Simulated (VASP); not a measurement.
# In3SbO4 (Pm-3m) in VASP: a series of runs

The runs below take In3SbO4 through relaxation of cell and atoms, with PBE.

Program: VASP 6.6.1. These are calculated values, not measurements. Logs are shortened: lines on timing, memory, paths and dates and some standing lists are left out, and cuts for length are marked.

## Step 1: The crystal as given

It takes space group Pm-3m (No. 221, cubic). Conventional cell: a = 5.281 Å, b = 5.281 Å, c = 5.281 Å, α = 90.00°, β = 90.00°, γ = 90.00°. Around In (site symmetry 4/mmm) lie 2 Sb at 2.64 Å and 4 O at 2.64 Å. Around Sb (site symmetry m-3m) lie 6 In at 2.64 Å. O (site symmetry m-3m) has 6 O at 2.64 Å as nearest neighbours. O (site symmetry 4/mmm) has 4 In at 2.64 Å and 2 O at 2.64 Å as nearest neighbours.

The cell was built by a generator and needn't be a form met in nature.

## Step 2: Relaxation of cell and atoms, PBE

Contents of INCAR:

```
SYSTEM = In3SbO4
ALGO = Fast
EDIFF = 1E-4
EDIFFG = -0.08
ENCUT = 520
GGA = PE
IBRION = 2
ISIF = 3
ISMEAR = 0
LASPH = .TRUE.
LCHARG = .FALSE.
LREAL = .FALSE.
LWAVE = .FALSE.
NELM = 60
NSW = 24
PREC = Normal
SIGMA = 0.15
```

Contents of KPOINTS:

```
k-points
0
G
  3 3 3
  0 0 0
```

Contents of POSCAR:

```
In3SbO4
1.0
    5.2809249900      0.0000000000      0.0000000000
    0.0000000000      5.2809249900      0.0000000000
    0.0000000000      0.0000000000      5.2809249900
In Sb O
3 1 4
Direct
    0.5000000000      0.0000000000      0.0000000000
    0.0000000000      0.5000000000      0.0000000000
    0.0000000000      0.0000000000      0.5000000000
    0.0000000000      0.0000000000      0.0000000000
    0.5000000000      0.5000000000      0.5000000000
    0.0000000000      0.5000000000      0.5000000000
    0.5000000000      0.0000000000      0.5000000000
    0.5000000000      0.5000000000      0.0000000000
```

Potentials or basis: VASP PAW PBE potentials, release 64 (In_d, Sb, O).

Launch:

```
$ cat potpaw_PBE.64/In_d/POTCAR potpaw_PBE.64/Sb/POTCAR potpaw_PBE.64/O/POTCAR > POTCAR
$ mpirun -np 1 vasp_std > vasp.out
```

OUTCAR:

```text
SYSTEM = In3SbO4
   EDIFF = 1E-4
   EDIFFG = -0.08
   ENCUT = 520
   GGA = PE
   IBRION = 2
   ISIF = 3
   ISMEAR = 0
   LASPH = .TRUE.
   LREAL = .FALSE.
   NELM = 60
   NSW = 24
   PREC = Normal

 ion  position               nearest neighbor table
   1  0.500  0.000  0.000-   4 2.64   7 2.64   8 2.64   7 2.64   8 2.64   4 2.64   3 3.73   2 3.73
                             2 3.73   2 3.73   3 3.73   3 3.73   3 3.73   2 3.73
   2  0.000  0.500  0.000-   4 2.64   6 2.64   8 2.64   6 2.64   4 2.64   8 2.64   3 3.73   1 3.73
                             3 3.73   1 3.73   3 3.73   1 3.73   3 3.73   1 3.73
   3  0.000  0.000  0.500-   4 2.64   6 2.64   7 2.64   4 2.64   6 2.64   7 2.64   2 3.73   2 3.73
                             2 3.73   1 3.73   2 3.73   1 3.73   1 3.73   1 3.73
   4  0.000  0.000  0.000-   1 2.64   2 2.64   3 2.64   3 2.64   2 2.64   1 2.64
   5  0.500  0.500  0.500-
   6  0.000  0.500  0.500-   2 2.64   3 2.64   2 2.64   3 2.64
   7  0.500  0.000  0.500-   1 2.64   3 2.64   1 2.64   3 2.64
   8  0.500  0.500  0.000-   1 2.64   2 2.64   1 2.64   2 2.64

  LATTYP: Found a simple cubic cell.
 ALAT       =     5.2809249900

  Lattice vectors:

 A1 = (   5.2809249900,   0.0000000000,   0.0000000000)
 A2 = (   0.0000000000,   5.2809249900,   0.0000000000)
 A3 = (   0.0000000000,   0.0000000000,   5.2809249900)

Analysis of symmetry for initial positions (statically):
=====================================================================
 Subroutine PRICEL returns:
 Original cell was already a primitive cell.

 Routine SETGRP: Setting up the symmetry group for a
 simple cubic supercell.

 Subroutine GETGRP returns: Found 48 space group operations
 (whereof 48 operations were pure point group operations)
 out of a pool of 48 trial point group operations.

The static configuration has the point symmetry O_h .

Analysis of symmetry for dynamics (positions and initial velocities):
=====================================================================
 Subroutine PRICEL returns:
 Original cell was already a primitive cell.

 Routine SETGRP: Setting up the symmetry group for a
 simple cubic supercell.

 Subroutine GETGRP returns: Found 48 space group operations
 (whereof 48 operations were pure point group operations)
 out of a pool of 48 trial point group operations.

The dynamic configuration has the point symmetry O_h .

 Subroutine INISYM returns: Found 48 space group operations
 (whereof 48 operations are pure point group operations),
 and found     1 'primitive' translations

----------------------------------------------------------------------------------------

                                     Primitive cell

  volume of cell :     147.2753

  direct lattice vectors                    reciprocal lattice vectors
     5.280924990  0.000000000  0.000000000     0.189360766  0.000000000  0.000000000
     0.000000000  5.280924990  0.000000000     0.000000000  0.189360766  0.000000000
     0.000000000  0.000000000  5.280924990     0.000000000  0.000000000  0.189360766

  length of vectors
     5.280924990  5.280924990  5.280924990     0.189360766  0.189360766  0.189360766

  position of ions in fractional coordinates (direct lattice)
     0.500000000  0.000000000  0.000000000
     0.000000000  0.500000000  0.000000000
     0.000000000  0.000000000  0.500000000
     0.000000000  0.000000000  0.000000000
     0.500000000  0.500000000  0.500000000
     0.000000000  0.500000000  0.500000000
     0.500000000  0.000000000  0.500000000
[... 90 lines left out ...]
   AEXX    =    0.0000 exact exchange contribution
   IVDW    =     0    specifies the selected vdW correction
   LEPSILON=     F    determine dielectric tensor
   LRPA    =     F    only Hartree local field effects (RPA)
 conjugate gradient relaxation of ions
 non-spin polarized calculation
 RMM-DIIS sequential band-by-band and
 Gauss-broadening in eV      SIGMA  =   0.15
  energy-cutoff  :      520.00
  volume of cell :      147.28
 maximum number of plane-waves:      3972
   NGX = 19   NGY = 19   NGZ = 19

--------------------------------------- Ionic step        1  -------------------------------------------

 number of electron      68.0000392 magnetization

 Free energy of the ion-electron system (eV)
  ---------------------------------------------------
  ext. energy  EPLUGINS =         0.00000000
  ---------------------------------------------------
  free energy    TOTEN  =       -28.76596807 eV

  energy without entropy =      -28.64101367  energy(sigma->0) =      -28.70349087

 E-fermi :   4.6778     XC(G=0):  -9.9669

 val. band max:        4.6635368434   @ k =   0.3333   0.0000   0.0000
 cond. band min:       5.2203946455   @ k =   0.3333   0.3333   0.0000
 fundamental gap:      0.5568578021
 Fermi energy:         4.6778330242

 k-point     1 :       0.0000    0.0000    0.0000
  band No.  band energies     occupation
      1     -11.8792      2.00000
      2     -11.5435      2.00000
      3     -11.5435      2.00000
      4     -10.7155      2.00000
      5     -10.5140      2.00000
      6      -9.9080      2.00000
[... 161 lines left out ...]
     39       7.6817      0.00000
     40       7.7014      0.00000

------------------------ aborting loop because EDIFF is reached ----------------------------------------

  FORCE on cell =-STRESS in cart. coord.  units (eV):
  Direction    XX          YY          ZZ          XY          YZ          ZX
  --------------------------------------------------------------------------------------
  -------------------------------------------------------------------------------------
  Total       -1.1770061     -1.1770061     -1.1770061      0.0000000      0.0000000      0.0000000
  in kB      -12.8044024    -12.8044024    -12.8044024      0.0000000      0.0000000      0.0000000
  external PRESSURE =     -12.8044024 kB  Pullay stress =       0.0000000 kB

 VOLUME and BASIS-vectors are now :
 -----------------------------------------------------------------------------
  energy-cutoff  :      520.00
  volume of cell :      147.28
      direct lattice vectors                 reciprocal lattice vectors
     5.280924990  0.000000000  0.000000000     0.189360766  0.000000000  0.000000000
     0.000000000  5.280924990  0.000000000     0.000000000  0.189360766  0.000000000
     0.000000000  0.000000000  5.280924990     0.000000000  0.000000000  0.189360766

 POSITION                                       TOTAL-FORCE (eV/Angst)
 -----------------------------------------------------------------------------------
      2.64046      0.00000      0.00000         0.000000      0.000000      0.000000
      0.00000      2.64046      0.00000         0.000000      0.000000      0.000000
      0.00000      0.00000      2.64046         0.000000      0.000000      0.000000
      0.00000      0.00000      0.00000         0.000000      0.000000      0.000000
      2.64046      2.64046      2.64046         0.000000      0.000000      0.000000
      0.00000      2.64046      2.64046         0.000000      0.000000      0.000000
      2.64046      0.00000      2.64046         0.000000      0.000000      0.000000
      2.64046      2.64046      0.00000         0.000000      0.000000      0.000000
 -----------------------------------------------------------------------------------
    total drift:                                0.000000     -0.000000      0.000000

  FREE ENERGIE OF THE ION-ELECTRON SYSTEM (eV)
  ---------------------------------------------------
  free  energy   TOTEN  =       -28.7659680740 eV

  energy  without entropy=      -28.6410136664  energy(sigma->0) =      -28.70349087

--------------------------------------- Ionic step        2  -------------------------------------------

 number of electron      68.0000301 magnetization

 Free energy of the ion-electron system (eV)
  ---------------------------------------------------
  ext. energy  EPLUGINS =         0.00000000
  ---------------------------------------------------
  free energy    TOTEN  =       -28.77996884 eV

  energy without entropy =      -28.65714271  energy(sigma->0) =      -28.71855577

 E-fermi :   4.9423     XC(G=0): -10.0703

 val. band max:        4.9323576243   @ k =   0.3333   0.0000   0.0000
 cond. band min:       5.0077767292   @ k =   0.0000   0.0000   0.0000
 fundamental gap:      0.0754191049
 Fermi energy:         4.9422528062

 k-point     1 :       0.0000    0.0000    0.0000
  band No.  band energies     occupation
      1     -11.7150      2.00000
      2     -11.3712      2.00000
      3     -11.3712      2.00000
      4     -10.5725      2.00000
      5     -10.2725      2.00000
      6      -9.7188      2.00000
[... 161 lines left out ...]
     39       7.9423      0.00000
     40       7.9423      0.00000

------------------------ aborting loop because EDIFF is reached ----------------------------------------

  FORCE on cell =-STRESS in cart. coord.  units (eV):
  Direction    XX          YY          ZZ          XY          YZ          ZX
  --------------------------------------------------------------------------------------
  -------------------------------------------------------------------------------------
  Total       -0.0511469     -0.0511469     -0.0511469      0.0000000     -0.0000000     -0.0000000
  in kB       -0.5684343     -0.5684343     -0.5684343      0.0000000     -0.0000000     -0.0000000
  external PRESSURE =      -0.5684343 kB  Pullay stress =       0.0000000 kB

 VOLUME and BASIS-vectors are now :
 -----------------------------------------------------------------------------
  energy-cutoff  :      520.00
  volume of cell :      144.16
      direct lattice vectors                 reciprocal lattice vectors
     5.243442371  0.000000000  0.000000000     0.190714407 -0.000000000 -0.000000000
     0.000000000  5.243442371 -0.000000000    -0.000000000  0.190714407 -0.000000000
     0.000000000  0.000000000  5.243442371    -0.000000000  0.000000000  0.190714407

 POSITION                                       TOTAL-FORCE (eV/Angst)
 -----------------------------------------------------------------------------------
      2.62172      0.00000      0.00000         0.000000      0.000000      0.000000
      0.00000      2.62172     -0.00000         0.000000      0.000000      0.000000
      0.00000      0.00000      2.62172         0.000000      0.000000      0.000000
      0.00000      0.00000      0.00000        -0.000000     -0.000000      0.000000
      2.62172      2.62172      2.62172        -0.000000     -0.000000      0.000000
      0.00000      2.62172      2.62172        -0.000000     -0.000000      0.000000
      2.62172      0.00000      2.62172        -0.000000     -0.000000      0.000000
      2.62172      2.62172     -0.00000        -0.000000     -0.000000      0.000000
 -----------------------------------------------------------------------------------
    total drift:                                0.000000     -0.000000      0.000000

  FREE ENERGIE OF THE ION-ELECTRON SYSTEM (eV)
  ---------------------------------------------------
  free  energy   TOTEN  =       -28.7799688355 eV

  energy  without entropy=      -28.6571427108  energy(sigma->0) =      -28.71855577

 reached required accuracy - stopping structural energy minimisation
```

Wall time 41 s (1 thread of Intel Xeon Platinum 8259CL at 2.50GHz (Skylake/Cascade Lake), shared host); peak memory 0.18 GiB.

What came out:

* Free energy: -28.7800 eV
* Relaxed volume: 18.02 Å³/atom
* Relaxed cell: a = 5.243 Å, b = 5.243 Å, c = 5.243 Å, α = 90.00°, β = 90.00°, γ = 90.00°
* Space group after relaxing (to 0.05 Å): Pm-3m (No. 221)
* Energy gained by relaxing: 1.8 meV/atom
* Ionic steps: 2
* Pressure after relaxing: -0.1 GPa
* Band gap on the k mesh: none (metal or under the smearing width)

The path:
| step | energy change (eV) | largest force (eV/Å) | pressure (GPa) | volume (Å³) |
| --- | --- | --- | --- | --- |
| 1 | 0.0000 | 0.0000 | -1.28 | 147.28 |
| 2 | -0.0140 | 0.0000 | -0.06 | 144.16 |

Final structure:
```
In Sb O
1.0
     5.24344    0.00000    0.00000
     0.00000    5.24344    0.00000
     0.00000    0.00000    5.24344
In Sb O
3 1 4
Direct
  0.50000 0.00000 0.00000
  0.00000 0.50000 0.00000
  0.00000 0.00000 0.50000
  0.00000 0.00000 0.00000
  0.50000 0.50000 0.50000
  0.00000 0.50000 0.50000
  0.50000 0.00000 0.50000
  0.50000 0.50000 0.00000
```

Levels at points of the mesh, in eV from the Fermi level:
| k point | band 30 | band 31 | band 32 | band 33 | band 34 | band 35 | band 36 | band 37 | band 38 | band 39 |
| --- | --- | --- | --- | --- | --- | --- | --- | --- | --- | --- |
| (0.00, 0.00, 0.00) | -2.28 | -2.28 | -1.25 | -1.25 | -1.25 | 0.07 | 0.67 | 0.67 | 0.67 | 6.22 |

Caveat: the k mesh is coarse (spacing up to 0.40 Å⁻¹), so the values aren't converged; the relaxation stopped at a loose force limit of 0.08 eV/Å, so its end isn't a converged minimum. The run has no spin-orbit coupling, so splittings on Sb are missing.

## Step 3: Relaxation of cell and atoms, PBE

This run uses another cell than the first one, of 19.38 Å³/atom, 1.053 times its volume.

INCAR is that of step 2.

KPOINTS is that of step 2.

Contents of POSCAR:

```
In3SbO4
1.0
    5.3724186900      0.0000000000      0.0000000000
    0.0000000000      5.3724186900      0.0000000000
    0.0000000000      0.0000000000      5.3724186900
In Sb O
3 1 4
Direct
    0.5000000000      0.0000000000      0.0000000000
    0.0000000000      0.0000000000      0.5000000000
    0.0000000000      0.5000000000      0.0000000000
    0.0000000000      0.0000000000      0.0000000000
    0.2500729300      0.2500729300      0.2500729300
    0.7499270700      0.7499270700      0.2500729300
    0.7499270700      0.2500729300      0.7499270700
    0.2500729300      0.7499270700      0.7499270700
```

Potentials or basis: VASP PAW PBE potentials, release 64 (In_d, Sb, O).

Launch:

```
$ cat potpaw_PBE.64/In_d/POTCAR potpaw_PBE.64/Sb/POTCAR potpaw_PBE.64/O/POTCAR > POTCAR
$ mpirun -np 1 vasp_std > vasp.out
```

It took 6.6 min on 1 thread of Intel Xeon Platinum 8259CL at 2.50GHz (Skylake/Cascade Lake), shared host; peak memory 0.19 GiB.

Results (log left out):

```yaml
Free_energy: -35.8502 eV
Relaxed_volume: 32.70 Å³/atom
Relaxed_cell: a = 6.396 Å, b = 6.396 Å, c = 6.396 Å, α = 90.00°, β = 90.00°, γ = 90.00°
Space_group_after_relaxing_to_0.05_Å: P-43m (No. 215)
Energy_gained_by_relaxing: 455.2 meV/atom
Ionic_steps: 20
Pressure_after_relaxing: 0.3 GPa
Band_gap_on_the_k_mesh: 1.22 eV, indirect (least direct gap 1.69 eV)
```

Forces on the atoms (eV/Å):
```
In   0.000  0.000  0.000
In   0.000  0.000  0.000
In   0.000  0.000  0.000
Sb   0.000  0.000  0.000
O   -0.002 -0.002 -0.002
O    0.002  0.002 -0.002
O    0.002 -0.002  0.002
O   -0.002  0.002  0.002
```

Step by step:
```tsv
step	energy change (eV)	largest force (eV/Å)	pressure (GPa)	volume (Å³)
1	0.0000	0.2984	10.56	155.06
2	-0.6280	1.2915	-2.26	185.53
3	-0.6896	0.9695	-1.48	177.65
4	-0.6717	0.8078	1.62	173.93
5	-0.6830	0.8831	0.88	175.55
6	-0.6869	0.9310	0.65	176.56
7	-0.6880	0.9551	0.55	177.11
8	-0.8636	0.9493	0.50	181.02
9	-1.3620	0.8291	0.11	193.10
10	-2.1094	0.8740	-0.46	218.85
11	-2.5591	4.7369	4.54	277.02
12	-2.6030	1.0548	0.11	228.39
13	-3.5711	0.2851	0.96	251.93
14	-3.4121	1.9936	3.00	264.28
15	-3.6059	0.1994	2.13	255.11
16	-3.5967	0.6706	1.94	257.74
17	-1.3760	3.0624	-9.85	306.77
18	-3.6407	0.1987	-0.19	263.17
19	-3.6422	0.0915	-0.12	262.40
20	-3.6417	0.0028	0.27	261.62
```

Final structure:
```xyz
8
Lattice="6.3958 0.0000 0.0000 0.0000 6.3958 0.0000 0.0000 0.0000 6.3958" Properties=species:S:1:pos:R:3 pbc="T T T"
In    3.1979    0.0000    0.0000
In    0.0000    0.0000    3.1979
In    0.0000    3.1979    0.0000
Sb    0.0000    0.0000    0.0000
O     1.1067    1.1067    1.1067
O     5.2891    5.2891    1.1067
O     5.2891    1.1067    5.2891
O     1.1067    5.2891    5.2891
```

Levels at points of the mesh, in eV from the valence-band top:
```csv
k point,band 31,band 32,band 33,band 34,band 35,band 36,band 37,band 38
"(0.00, 0.00, 0.00)",-3.35,-3.35,0.00,0.00,1.75,1.75,1.75,2.21
```

Caveat: the volume moved by over 15 % at a fixed basis, so the end points are rough; spin-orbit coupling is left out, which moves the levels of the heavy elements; an odd mesh through Γ misses points on the zone boundary, where band edges often lie; the relaxation stopped at a loose force limit of 0.08 eV/Å, so its end isn't a converged minimum.
